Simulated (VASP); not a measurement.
# BaB6 (P4/mmm) in VASP: a series of runs

BaB6 is run at these levels: PBE; tasks: single point, relaxation of cell and atoms.

Program: VASP 6.6.1. These are calculated values, not measurements. Logs are shortened: lines on timing, memory, paths and dates and some standing lists are left out, and cuts for length are marked.

### Step 1. The cell of the first run

Symmetry: P4/mmm, No. 123, tetragonal system. The conventional cell has a = 4.121 Å, b = 4.121 Å, c = 4.521 Å, α = 90.00°, β = 90.00°, γ = 90.00°. Ba (site symmetry 4/mmm) has 16 B at 2.80 to 3.07 Å within 3.7 Å. Within 2.4 Å of B (site symmetry m2m) lie 6 B at 1.80 to 2.33 Å. B (site symmetry 4mm) has 5 B at 1.81 to 1.94 Å within 2.4 Å.

The cell was generated, and may not be a known phase.

### Step 2. Single point, PBE

File INCAR:

```
PREC = Accurate ; ENCUT = 520
EDIFF = 1E-6 ; ISMEAR = 0
SIGMA = 0.1 ; LREAL = False
LASPH = True ; NELM = 100
ALGO = Normal ; ISIF = 2
LWAVE = False ; LCHARG = False
GGA = PE ; NBANDS = 23
```

File KPOINTS:

```
Automatic mesh
0
Gamma
  8 8 8
```

File POSCAR:

```
BaB6
1.0
    4.1208987898      0.0000000000      0.0000000000
    0.0000000000      4.1208987898      0.0000000000
    0.0000000000      0.0000000000      4.5212480550
Ba B
1 6
Direct
    0.5000000000      0.5000000000      0.0000000000
    0.2178866966      0.2178866966      0.5000000000
    0.7821133034      0.7821133034      0.5000000000
    0.7821133034      0.2178866966      0.5000000000
    0.2178866966      0.7821133034      0.5000000000
    0.0000000000      0.0000000000      0.7859914787
    0.0000000000      0.0000000000      0.2140085213
```

Potentials or basis: VASP PAW PBE potentials, release 64 (Ba_sv, B).

Run with:

```sh
cat potpaw_PBE.64/Ba_sv/POTCAR potpaw_PBE.64/B/POTCAR > POTCAR
mpirun -np 1 vasp_std > vasp.out
```

OUTCAR:

```text
PREC = Accurate
   ENCUT = 520
   EDIFF = 1E-6
   ISMEAR = 0
   LREAL = False
   LASPH = True
   NELM = 100
   ISIF = 2
   GGA = PE

 ion  position               nearest neighbor table
   1  0.500  0.500  0.000-   2 2.80   3 2.80   4 2.80   5 2.80   2 2.80   3 2.80   4 2.80   5 2.80
                             6 3.07   7 3.07   6 3.07   7 3.07   6 3.07   7 3.07   6 3.07   7 3.07
   2  0.218  0.218  0.500-   4 1.80   5 1.80   6 1.81   7 1.81   1 2.80   1 2.80
   3  0.782  0.782  0.500-   4 1.80   5 1.80   6 1.81   7 1.81   1 2.80   1 2.80
   4  0.782  0.218  0.500-   2 1.80   3 1.80   6 1.81   7 1.81   1 2.80   1 2.80
   5  0.218  0.782  0.500-   2 1.80   3 1.80   6 1.81   7 1.81   1 2.80   1 2.80
   6  0.000  0.000  0.786-   2 1.81   3 1.81   4 1.81   5 1.81   7 1.94   1 3.07   1 3.07   1 3.07
                             1 3.07
   7  0.000  0.000  0.214-   2 1.81   3 1.81   4 1.81   5 1.81   6 1.94   1 3.07   1 3.07   1 3.07
                             1 3.07

  LATTYP: Found a simple tetragonal cell.
 ALAT       =     4.1208987898
 C/A-ratio  =     1.0971509580

  Lattice vectors:

 A1 = (   4.1208987898,   0.0000000000,   0.0000000000)
 A2 = (   0.0000000000,   4.1208987898,   0.0000000000)
 A3 = (   0.0000000000,   0.0000000000,   4.5212480550)

Analysis of symmetry for initial positions (statically):
=====================================================================
 Subroutine PRICEL returns:
 Original cell was already a primitive cell.

 Routine SETGRP: Setting up the symmetry group for a
 simple tetragonal supercell.

 Subroutine GETGRP returns: Found 16 space group operations
 (whereof 16 operations were pure point group operations)
 out of a pool of 16 trial point group operations.

The static configuration has the point symmetry D_4h.

Analysis of symmetry for dynamics (positions and initial velocities):
=====================================================================
 Subroutine PRICEL returns:
 Original cell was already a primitive cell.

 Routine SETGRP: Setting up the symmetry group for a
 simple tetragonal supercell.

 Subroutine GETGRP returns: Found 16 space group operations
 (whereof 16 operations were pure point group operations)
 out of a pool of 16 trial point group operations.

The dynamic configuration has the point symmetry D_4h.

 Subroutine INISYM returns: Found 16 space group operations
 (whereof 16 operations are pure point group operations),
[... 109 lines left out ...]
   NSW    =      0    number of steps for IOM
   IBRION =     -1    ionic relax: 0-MD 1-quasi-New 2-CG
   NFREE  =      0    steps in history (QN), initial steepest desc. (CG)
   ISIF   =      2    stress and relaxation
   ISYM   =      2    0-nonsym 1-usesym 2-fastsym
   POTIM  = 0.5000    time-step for ionic-motion
   TEBEG  =    0.0;   TEEND  =   0.0 temperature during run
   PSTRESS=    0.0 pullay stress
   NELECT =      28.0000    total number of electrons
   NUPDOWN=      -1.0000    fix difference up-down
   EMIN   =  10.00;   EMAX   =-10.00  energy-range for DOS
   EFERMI =   0.00;   METHOD = LEGACY
   ISMEAR =     0;   SIGMA  =   0.10  broadening in eV -4-tet -1-fermi 0-gaus
   EFERMI_NEDOS =   21; number of points for ismear=-14 and -15
   IALGO  =     38    algorithm
   IMIX   =      4    mixing-type and parameters
     AMIX     =   0.40;   BMIX     =  1.00
     AMIX_MAG =   1.60;   BMIX_MAG =  1.00
  volume/ion in A,a.u.               =      10.97        74.02
  Fermi-wavevector in a.u.,A,eV,Ry     =   1.169625  2.210271 18.613088  1.368023
  Thomas-Fermi vector in A             =   2.306095
   LORBIT       =      0    0 simple, 1 ext, 2 COOP (PROOUT), +10 PAW based schemes
   GGA     = PE    functional components
   LHFCALC =     F    Hartree Fock is set to
   AEXX    =    0.0000 exact exchange contribution
   IVDW    =     0    specifies the selected vdW correction
   LEPSILON=     F    determine dielectric tensor
   LRPA    =     F    only Hartree local field effects (RPA)
 non-spin polarized calculation
 Gauss-broadening in eV      SIGMA  =   0.10
  energy-cutoff  :      520.00
  volume of cell :       76.78
 maximum number of plane-waves:      2089
 NGX is ok and might be reduce to    32
   NGX = 15   NGY = 15   NGZ = 17

 number of electron      28.0000000 magnetization

 Free energy of the ion-electron system (eV)
  ---------------------------------------------------
  ext. energy  EPLUGINS =         0.00000000
  ---------------------------------------------------
  free energy    TOTEN  =       -39.05850480 eV

  energy without entropy =      -39.05116560  energy(sigma->0) =      -39.05483520

 E-fermi :   4.9183     XC(G=0): -10.9402

 val. band max:        4.8883088495   @ k =   0.0000   0.0000   0.2500
 cond. band min:       4.9186588059   @ k =   0.1250   0.0000   0.0000
 fundamental gap:      0.0303499563
 Fermi energy:         4.9183227727

 k-point     1 :       0.0000    0.0000    0.0000
  band No.  band energies     occupation
      1     -21.7735      2.00000
      2      -9.4905      2.00000
      3      -7.5831      2.00000
      4      -7.2128      2.00000
      5      -7.2128      2.00000
      6      -1.4168      2.00000
[... 613 lines left out ...]
     22      12.8688      0.00000
     23      13.3074      0.00000

 [... further k-points ...]

------------------------ aborting loop because EDIFF is reached ----------------------------------------

  FORCE on cell =-STRESS in cart. coord.  units (eV):
  Direction    XX          YY          ZZ          XY          YZ          ZX
  --------------------------------------------------------------------------------------
  -------------------------------------------------------------------------------------
  Total        0.6405550      0.6405550      0.8466905      0.0000000      0.0000000      0.0000000
  in kB       13.3667184     13.3667184     17.6682299      0.0000000      0.0000000      0.0000000
  external PRESSURE =      14.8005556 kB  Pullay stress =       0.0000000 kB

 VOLUME and BASIS-vectors are now :
 -----------------------------------------------------------------------------
  energy-cutoff  :      520.00
  volume of cell :       76.78
      direct lattice vectors                 reciprocal lattice vectors
     4.120898790  0.000000000  0.000000000     0.242665508  0.000000000  0.000000000
     0.000000000  4.120898790  0.000000000     0.000000000  0.242665508  0.000000000
     0.000000000  0.000000000  4.521248055     0.000000000  0.000000000  0.221177867

 POSITION                                       TOTAL-FORCE (eV/Angst)
 -----------------------------------------------------------------------------------
      2.06045      2.06045      0.00000         0.000000      0.000000      0.000000
      0.89789      0.89789      2.26062        -0.074172     -0.074172      0.000000
      3.22301      3.22301      2.26062         0.074172      0.074172      0.000000
      3.22301      0.89789      2.26062         0.074172     -0.074172      0.000000
      0.89789      3.22301      2.26062        -0.074172      0.074172     -0.000000
      0.00000      0.00000      3.55366        -0.000000      0.000000     -0.030157
      0.00000      0.00000      0.96759         0.000000      0.000000      0.030157
 -----------------------------------------------------------------------------------
    total drift:                                0.000000     -0.000000     -0.000000

  FREE ENERGIE OF THE ION-ELECTRON SYSTEM (eV)
  ---------------------------------------------------
  free  energy   TOTEN  =       -39.0585048022 eV

  energy  without entropy=      -39.0511655992  energy(sigma->0) =      -39.05483520
```

OSZICAR:

```text
N       E                     dE             d eps       ncg     rms          rms(c)
DAV:   1     0.949307082133E+02    0.94931E+02   -0.12805E+04  3450   0.110E+03
DAV:   2    -0.348009309172E+02   -0.12973E+03   -0.12316E+03  4930   0.208E+02
DAV:   3    -0.408879307006E+02   -0.60870E+01   -0.60144E+01  4656   0.410E+01
DAV:   4    -0.409907162238E+02   -0.10279E+00   -0.10271E+00  4827   0.473E+00
DAV:   5    -0.409924874826E+02   -0.17713E-02   -0.17712E-02  4773   0.507E-01    0.997E+00
DAV:   6    -0.392794934097E+02    0.17130E+01   -0.24685E+00  4173   0.888E+00    0.645E+00
DAV:   7    -0.390576793232E+02    0.22181E+00   -0.14079E+00  4805   0.608E+00    0.214E+00
DAV:   8    -0.390613373891E+02   -0.36581E-02   -0.22266E-01  4143   0.259E+00    0.445E-01
DAV:   9    -0.390600110435E+02    0.13263E-02   -0.41194E-02  4305   0.120E+00    0.164E-01
DAV:  10    -0.390583849959E+02    0.16260E-02   -0.76710E-03  4254   0.547E-01    0.645E-02
DAV:  11    -0.390585567014E+02   -0.17171E-03   -0.97801E-04  4899   0.167E-01    0.403E-02
DAV:  12    -0.390585074437E+02    0.49258E-04   -0.13776E-04  4426   0.699E-02    0.160E-02
DAV:  13    -0.390585046296E+02    0.28140E-05   -0.22488E-05  4881   0.256E-02    0.256E-03
DAV:  14    -0.390585048022E+02   -0.17253E-06   -0.14810E-06  3202   0.630E-03
   1 F= -.39058505E+02 E0= -.39054835E+02  d E =-.733920E-02
```

stdout:

```text
POSCAR found type information on POSCAR BaB
 POSCAR found :  2 types and       7 ions
 scaLAPACK will be used
 LDA part: xc-table for (Slater+PW92), standard interpolation
 POSCAR, INCAR and KPOINTS ok, starting setup
 FFT: planning ... GRIDC
 FFT: planning ... GRID_SOFT
 FFT: planning ... GRID
 WAVECAR not read
 entering main loop
```

Run time: 57 s. Hardware: 1 thread of Intel Xeon 6975P-C (Granite Rapids), shared host; peak memory 0.26 GiB.

What came out:

```yaml
Free_energy: -39.0585 eV
Pressure: 1.5 GPa
Largest_force: 0.105 eV/Å
Band_gap_on_the_k_mesh: zero (bands 14 and 15 overlap by 2.54 eV)
```

Forces in eV/Å, atoms in the order of the input:
```
Ba   0.000  0.000  0.000
B   -0.074 -0.074  0.000
B    0.074  0.074  0.000
B    0.074 -0.074  0.000
B   -0.074  0.074  0.000
B    0.000  0.000 -0.030
B    0.000  0.000  0.030
```

Caveat: spin-orbit coupling is left out, which moves the levels of the heavy elements.

### Step 3. Relaxation of cell and atoms, PBE

This run uses another cell than the first one, of 13.19 Å³/atom.

File INCAR:

```
SYSTEM = BaB6
ALGO = Normal ; EDIFF = 1E-7
EDIFFG = -0.01 ; ENCUT = 600
GGA = PE ; IBRION = 2
ISIF = 3 ; ISMEAR = 0
LASPH = .TRUE. ; LCHARG = .FALSE.
LREAL = .FALSE. ; LWAVE = .FALSE.
NELM = 100 ; NSW = 100
PREC = Accurate ; SIGMA = 0.1
```

File KPOINTS:

```
k-points
0
G
  8 8 8
  0 0 0
```

File POSCAR:

```
BaB6
1.0
    4.5946407365      0.0000000000      0.0000000000
    0.0000000000      4.5946407365      0.0000000000
    0.0000000000      0.0000000000      4.3740469649
Ba B
1 6
Direct
    0.5000000000      0.5000000000      0.0000000000
    0.1831214114      0.1831214114      0.5000000000
    0.8168785886      0.8168785886      0.5000000000
    0.8168785886      0.1831214114      0.5000000000
    0.1831214114      0.8168785886      0.5000000000
    0.0000000000      0.0000000000      0.8010693879
    0.0000000000      0.0000000000      0.1989306121
```

Potentials or basis: VASP PAW PBE potentials, release 64 (Ba_sv, B).

Run with:

```sh
cat potpaw_PBE.64/Ba_sv/POTCAR potpaw_PBE.64/B/POTCAR > POTCAR
mpirun -np 1 vasp_std > vasp.out
```

It took 5.4 min on 1 thread of Intel Xeon 6975P-C (Granite Rapids), shared host; peak memory 0.34 GiB.

Results (log left out):

- Free energy: -39.0243 eV
- Relaxed volume: 13.26 Å³/atom
- Relaxed cell: a = 4.601 Å, b = 4.601 Å, c = 4.385 Å, α = 90.00°, β = 90.00°, γ = 90.00°
- Space group after relaxing (to 0.1 Å): P4/mmm (No. 123)
- Energy gained by relaxing: 0.1 meV/atom
- Ionic steps: 6
- Pressure after relaxing: 0.0 GPa
- Largest force after relaxing: 0.006 eV/Å
- Band gap on the k mesh: zero (bands 14 and 15 overlap by 1.34 eV)

Forces on the atoms (eV/Å):
```
Ba   0.000  0.000  0.000
B   -0.004 -0.004  0.000
B    0.004  0.004  0.000
B    0.004 -0.004  0.000
B   -0.004  0.004  0.000
B    0.000  0.000  0.003
B    0.000  0.000 -0.003
```

Stress tensor (GPa, compression positive):
```
 0.07  0.00  0.00
 0.00  0.07  0.00
 0.00  0.00 -0.07
```

Step by step:
| step | energy change (eV) | largest force (eV/Å) | pressure (GPa) | volume (Å³) |
| --- | --- | --- | --- | --- |
| 1 | 0.0000 | 0.0524 | 0.62 | 92.34 |
| 2 | -0.0001 | 0.1051 | -0.45 | 93.02 |
| 3 | -0.0009 | 0.0405 | 0.06 | 92.69 |
| 4 | -0.0010 | 0.0316 | 0.03 | 92.82 |
| 5 | -0.0010 | 0.0116 | 0.04 | 92.78 |
| 6 | -0.0010 | 0.0057 | 0.03 | 92.83 |

Final structure:
```yaml
crystal:
  lattice:
    - [4.60133, 0.00000, 0.00000]
    - [0.00000, 4.60133, 0.00000]
    - [0.00000, 0.00000, 4.38466]
  atoms:
    - { symbol: Ba, position: [0.50000, 0.50000, 0.00000] }
    - { symbol: B, position: [0.18314, 0.18314, 0.50000] }
    - { symbol: B, position: [0.81686, 0.81686, 0.50000] }
    - { symbol: B, position: [0.81686, 0.18314, 0.50000] }
    - { symbol: B, position: [0.18314, 0.81686, 0.50000] }
    - { symbol: B, position: [0.00000, 0.00000, 0.80085] }
    - { symbol: B, position: [0.00000, 0.00000, 0.19915] }
```

Levels at points of the mesh, in eV from the Fermi level:
| k point | band 12 | band 13 | band 14 | band 15 | band 16 | band 17 |
| --- | --- | --- | --- | --- | --- | --- |
| (0.00, 0.00, 0.00) | -1.57 | -1.57 | 0.79 | 1.23 | 1.23 | 3.54 |
| (0.50, 0.00, 0.00) | -1.54 | -1.19 | -0.22 | -0.16 | 1.76 | 2.17 |
| (0.50, 0.50, 0.00) | -2.18 | -0.80 | 0.56 | 1.27 | 1.27 | 3.38 |
| (0.00, 0.00, 0.50) | -2.69 | -2.52 | -0.07 | -0.07 | 1.79 | 1.93 |
| (0.50, 0.00, 0.50) | -2.43 | -1.52 | -0.74 | 0.17 | 3.98 | 4.08 |
| (0.50, 0.50, 0.50) | -1.47 | -0.74 | 0.25 | 0.86 | 0.86 | 3.27 |

Caveat: spin-orbit coupling is left out, which moves the levels of the heavy elements.

(Continued in part 2 of 2.)

The gap in the log of VASP goes by the Fermi energy; the results here count the filled bands.